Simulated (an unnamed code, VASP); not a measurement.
## SiTe2 in two plane-wave programs

Aim: how closely do two programs agree when they are given the same cell, functional and k mesh? The cell is generated by rule, not measured, and may not be a known phase. The cell is taken from a series of runs on this material, whose earlier steps may have relaxed, scaled, displaced or heated it; both programs get it as it stands.

Program: the unnamed code. Level of theory: plane waves, with VASP 6.6.1 beside it; r2SCAN. Results are calculated unless marked as measured.

The structure was built from a prototype and need not be the compound's stable phase.

### 1. Starting point

It takes space group P4_2/mnm (No. 136, tetragonal). The conventional cell has a = 6.407 Å, b = 6.407 Å, c = 4.082 Å, α = 90.00°, β = 90.00°, γ = 90.00°. Si has 6 Te at 2.72 to 2.73 Å nearest. Te has 3 Si at 2.72 to 2.73 Å nearest. Farther neighbours and most contacts between anions are not listed.

As a file:

```cif
data_structure
_symmetry_space_group_name_H-M 'P4_2/mnm'
_symmetry_Int_Tables_number 136
_cell_length_a 6.4070
_cell_length_b 6.4070
_cell_length_c 4.0825
_cell_angle_alpha 90.000
_cell_angle_beta 90.000
_cell_angle_gamma 90.000
_cell_volume 167.58
loop_
_atom_site_label
_atom_site_type_symbol
_atom_site_symmetry_multiplicity
_atom_site_Wyckoff_symbol
_atom_site_fract_x
_atom_site_fract_y
_atom_site_fract_z
_atom_site_occupancy
Si1 Si 2 a 0.00000 0.00000 0.00000 1
Te1 Te 4 f 0.30085 0.30085 0.00000 1
```

### 2. VASP: relaxation of cell and atoms, r2SCAN

The relaxed volume is the usual yardstick between codes: in a stiff, nearly cubic crystal its relative difference is about their pressure difference at one cell divided by the bulk modulus.

Lines of VASP's logs that name or quote its potential files are left out.

INCAR

```
SYSTEM = SiTe2
PREC = Accurate
ENCUT = 550
EDIFF = 1E-07
NELM = 120
ISMEAR = 0
SIGMA = 0.1
LREAL = .FALSE.
ALGO = Normal
METAGGA = R2SCAN
LASPH = .TRUE.
NBANDS = 22
LORBIT = 11
LWAVE = .FALSE.
LCHARG = .FALSE.
ISIF = 3
IBRION = 2
NSW = 80
EDIFFG = -0.005
GGA_COMPAT = .FALSE.
NELMIN = 4
LMIXTAU = .TRUE.
KPAR = 2
```

POSCAR

```
SiTe2
1.0
    6.4069760000      0.0000000000      0.0000000000
    0.0000000000      6.4069760000      0.0000000000
    0.0000000000      0.0000000000      4.0824870000
Si Te
2 4
Direct
    0.0000000000      0.0000000000      0.0000000000
    0.5000000000      0.5000000000      0.5000001225
    0.3008456720      0.3008456720      0.0000000000
    0.6991543280      0.6991543280      0.0000000000
    0.8008456720      0.1991543280      0.5000001225
    0.1991543280      0.8008456720      0.5000001225
```

KPOINTS

```
Automatic mesh
0
Gamma
6 6 10
0 0 0
```

PAW data sets: Si and Te (PBE family, release 64).

Started as:

```console
$ mpirun -np 2 vasp_std
```

Numbers of over 12 decimals in the logs are rounded to 6 here.

Log:

```text
[banner, memory and clock lines left out]
running    2 mpi-ranks, on    1 nodes
 distrk:  each k-point on    1 cores,    2 groups
 distr:  one band on    1 cores,    1 groups

 POSCAR found type information on POSCAR SiTe
 POSCAR found :  2 types and       6 ions
|                                                                             |
|               ----> ADVICE to this user running VASP <----                  |
|                                                                             |
|     You enforced a specific xc type in the INCAR file but a different       |
|     [... a line on the potential file left out ...]
|     I HOPE YOU KNOW WHAT YOU ARE DOING!                                     |
|                                                                             |

 LDA part: xc-table for (None), standard interpolation
 POSCAR, INCAR and KPOINTS ok, starting setup
 FFT: planning ... GRIDC
 FFT: planning ... GRID_SOFT
 FFT: planning ... GRID
 WAVECAR not read
 entering main loop
       N       E                     dE             d eps       ncg     rms          rms(c)
DAV:   1     0.419534139842E+02    0.41953E+02   -0.12605E+04  2640   0.126E+03
DAV:   2    -0.111521946281E+03   -0.15348E+03   -0.14602E+03  3372   0.182E+02
DAV:   3    -0.122364899829E+03   -0.10843E+02   -0.10457E+02  3314   0.495E+01
DAV:   4    -0.122610508456E+03   -0.24561E+00   -0.24460E+00  3232   0.860E+00
DAV:   5    -0.122617941289E+03   -0.74328E-02   -0.74307E-02  3600   0.156E+00    0.110E+01
DAV:   6    -0.118916148829E+03    0.37018E+01   -0.31641E-01  2946   0.449E+00    0.787E+00
DAV:   7    -0.115528145369E+03    0.33880E+01   -0.19599E+00  3138   0.721E+00    0.425E+00
DAV:   8    -0.117102267349E+03   -0.15741E+01   -0.40404E-01  2898   0.431E+00    0.889E-01
DAV:   9    -0.117477770480E+03   -0.37550E+00   -0.13525E-01  3114   0.250E+00    0.722E-01
DAV:  10    -0.117563522482E+03   -0.85752E-01   -0.81287E-02  2850   0.239E+00    0.249E-01
DAV:  11    -0.117566228363E+03   -0.27059E-02   -0.10626E-02  2934   0.767E-01    0.249E-01
DAV:  12    -0.117563209227E+03    0.30191E-02   -0.48512E-03  3066   0.519E-01    0.183E-01
DAV:  13    -0.117567315063E+03   -0.41058E-02   -0.10008E-03  3072   0.238E-01    0.108E-01
DAV:  14    -0.117570673293E+03   -0.33582E-02   -0.16371E-03  2850   0.325E-01    0.513E-02
DAV:  15    -0.117570710175E+03   -0.36882E-04   -0.64313E-05  3288   0.496E-02    0.408E-02
DAV:  16    -0.117570735830E+03   -0.25655E-04   -0.17453E-05  2956   0.357E-02    0.202E-02
DAV:  17    -0.117570753141E+03   -0.17311E-04   -0.85274E-06  2994   0.241E-02    0.199E-02
DAV:  18    -0.117570781226E+03   -0.28085E-04   -0.89845E-06  2868   0.277E-02    0.117E-02
DAV:  19    -0.117570783025E+03   -0.17993E-05   -0.11575E-06  3516   0.929E-03    0.688E-03
DAV:  20    -0.117570782988E+03    0.36689E-07   -0.39073E-08  1674   0.146E-03
   1 F= -.11757078E+03 E0= -.11756386E+03  d E =-.117571E+03
[...]
2 F= -.11757885E+03 E0= -.11757127E+03  d E =-.806453E-02
[...]
3 F= -.11758096E+03 E0= -.11757266E+03  d E =-.101757E-01
[...]
4 F= -.11758222E+03 E0= -.11757359E+03  d E =-.125904E-02
[...]
5 F= -.11758245E+03 E0= -.11757390E+03  d E =-.149079E-02
[...]
6 F= -.11758245E+03 E0= -.11757391E+03  d E =-.149039E-02
[...]
7 F= -.11758248E+03 E0= -.11757390E+03  d E =-.289961E-04
 trial-energy change:   -0.000029  1 .order   -0.000029   -0.000036   -0.000022
 step:   2.8597(harm=  2.8597)  dis= 0.00125  next Energy=  -117.582496 (dE=-0.464E-04)
 bond charge predicted
       N       E                     dE             d eps       ncg     rms          rms(c)
DAV:   1    -0.117582484290E+03   -0.62716E-05   -0.23537E-03  2730   0.234E-01    0.332E-02
DAV:   2    -0.117582495677E+03   -0.11388E-04   -0.12586E-04  3150   0.560E-02    0.127E-02
DAV:   3    -0.117582492964E+03    0.27130E-05   -0.56152E-06  3128   0.127E-02    0.599E-03
DAV:   4    -0.117582492881E+03    0.83473E-07   -0.20044E-06  3044   0.733E-03    0.314E-03
DAV:   5    -0.117582493276E+03   -0.39537E-06   -0.38464E-07  2738   0.497E-03    0.210E-03
DAV:   6    -0.117582493740E+03   -0.46407E-06   -0.42699E-07  2712   0.572E-03    0.128E-03
DAV:   7    -0.117582493982E+03   -0.24139E-06   -0.11098E-07  1386   0.305E-03    0.222E-04
DAV:   8    -0.117582493952E+03    0.30059E-07   -0.79333E-09  1356   0.609E-04
   8 F= -.11758249E+03 E0= -.11757385E+03  d E =-.448373E-04
 curvature:  -1.54 expect dE=-0.126E-04 dE for cont linesearch -0.356E-06
 trial: gam= 0.30724 g(F)=  0.342E-08 g(S)=  0.814E-05 ort =-0.284E-05 (trialstep = 0.147E+01)
 search vector abs. value=  0.971E-05
 reached required accuracy - stopping structural energy minimisation
```

OUTCAR, selected parts (step 2):

```text
ion  position               nearest neighbor table
   1  0.000  0.000  0.000-   5 2.72   6 2.72   5 2.72   6 2.72   3 2.73   4 2.73
   2  0.500  0.500  0.500-   3 2.72   4 2.72   3 2.72   4 2.72   5 2.73   6 2.73
   3  0.301  0.301  0.000-   2 2.72   2 2.72   1 2.73   4 3.61
   4  0.699  0.699  0.000-   2 2.72   2 2.72   1 2.73   3 3.61
   5  0.801  0.199  0.500-   1 2.72   1 2.72   2 2.73   6 3.61
   6  0.199  0.801  0.500-   1 2.72   1 2.72   2 2.73   5 3.61

  LATTYP: Found a simple tetragonal cell.
 ALAT       =     6.4069760000
 C/A-ratio  =     0.6371940522

 Subroutine GETGRP returns: Found 16 space group operations
 (whereof  8 operations were pure point group operations)

The static configuration has the point symmetry D_2h.
 The point group associated with its full space group is D_4h.

 Found     60 irreducible k-points:

   k-points           NKPTS =     60   k-points in BZ     NKDIM =     60   number of bands    NBANDS=     22

   dimension x,y,z NGX =    50 NGY =   50 NGZ =   32
   dimension x,y,z NGXF=   100 NGYF=  100 NGZF=   64

   ENCUT  =  550.0 eV  40.42 Ry    6.36 a.u.  12.25 12.25  7.81*2*pi/ulx,y,z

   NELECT =      32.0000    total number of electrons

 k-points in reciprocal lattice and weights: Automatic mesh
   0.00000000  0.00000000  0.00000000       0.003
   0.16666667  0.00000000  0.00000000       0.011
   0.33333333  0.00000000  0.00000000       0.011
   0.50000000  0.00000000  0.00000000       0.006
   0.16666667  0.16666667  0.00000000       0.011
   0.33333333  0.16666667  0.00000000       0.022
   0.50000000  0.16666667  0.00000000       0.011
   0.33333333  0.33333333  0.00000000       0.011
   0.50000000  0.33333333  0.00000000       0.011
[...]
0.50000000  0.33333333  0.50000000       0.011
   0.50000000  0.50000000  0.50000000       0.003

 average (electrostatic) potential at core
       1 -87.5337       2 -87.5337       3 -93.3300       4 -93.3300       5 -93.3300
       6 -93.3300

 E-fermi :   6.0091

 k-point     1 :       0.0000    0.0000    0.0000
  band No.  band energies     occupation
    ...
     10       2.0438      2.00000
     11       3.8519      2.00000
     12       4.4663      2.00000
     13       4.9704      2.00000
     14       4.9704      2.00000
     15       6.0892      0.25756
     16       6.0892      0.25756
     17       6.4212      0.00000
     18       6.9288      0.00000
     19       8.0778      0.00000
    ...

 k-point     2 :       0.1667    0.0000    0.0000
  band No.  band energies     occupation
    ...
     11       3.6091      2.00000
     12       4.2235      2.00000
     13       5.0176      2.00000
     14       5.1159      2.00000
     15       5.8246      1.99093
     16       6.0881      0.26391
     17       6.4526      0.00000
     18       6.6582      0.00000
     19       8.0449      0.00000
     20       8.3233      0.00000
    ...

 k-point     3 :       0.3333    0.0000    0.0000
  band No.  band energies     occupation
    ...
     12       3.8577      2.00000
     13       5.1379      2.00000
     14       5.1873      2.00000
     15       5.2753      2.00000
     16       5.9928      1.18192
     17       6.4335      0.00000
     18       6.4478      0.00000
     19       8.0670      0.00000
     20       8.6658      0.00000
     21       9.0234      0.00000
    ...

  Total        0.0220529      0.0220529     -0.0062902      0.0000000      0.0000000      0.0000000
  in kB        0.2089816      0.2089816     -0.0596081      0.0000000      0.0000000      0.0000000
  external PRESSURE =       0.1194517 kB  Pullay stress =       0.0000000 kB

  energy-cutoff  :      550.00
  volume of cell :      169.07
      direct lattice vectors                 reciprocal lattice vectors
     6.472049490 -0.000000000  0.000000000     0.154510561  0.000000000  0.000000000
    -0.000000000  6.472049490  0.000000000     0.000000000  0.154510561  0.000000000
     0.000000000  0.000000000  4.036308686     0.000000000  0.000000000  0.247751121

 POSITION                                       TOTAL-FORCE (eV/Angst)
 -----------------------------------------------------------------------------------
     -0.00000      0.00000      0.00000         0.000000      0.000000      0.000000
      3.23602      3.23602      2.01815        -0.000000      0.000000      0.000000
      1.95597      1.95597      0.00000        -0.000094     -0.000094      0.000000
      4.51608      4.51608      0.00000         0.000094      0.000094      0.000000
      5.19200      1.28005      2.01815        -0.000094      0.000094      0.000000
      1.28005      5.19200      2.01815         0.000094     -0.000094      0.000000
 -----------------------------------------------------------------------------------
    total drift:                                0.000000     -0.000000     -0.000309

  FREE ENERGIE OF THE ION-ELECTRON SYSTEM (eV)
  ---------------------------------------------------
  free  energy   TOTEN  =      -117.5824939517 eV

  energy  without entropy=     -117.5652096367  energy(sigma->0) =     -117.57385179

 reached required accuracy - stopping structural energy minimisation

 total charge
# of ion       s       p       d       tot
------------------------------------------
    1        0.789   0.697   0.000   1.486
    2        0.789   0.697   0.000   1.486
    3        1.398   1.962   0.041   3.401
    4        1.398   1.962   0.041   3.401
    5        1.398   1.962   0.041   3.401
    6        1.398   1.962   0.041   3.401
--------------------------------------------------
tot          7.168   9.242   0.164  16.574

[... 3 further parts left out ...]
```

(Continued in part 2 of 2.)

[Lines on the potential files, build, host, timing and source positions are cut from VASP's logs without a mark.]

[Logs are printed without paths, hosts, clocks, repeated set-up lines and the standing remarks that a program may print on its own settings, such as how far it seeks lower states.]

[Hosts, paths, dates, database ids (printed as entryN), source tags and the programs' standing remarks are cut or masked in the printed files.]

[VASP runs that did not converge can be left out without a line of their own.]
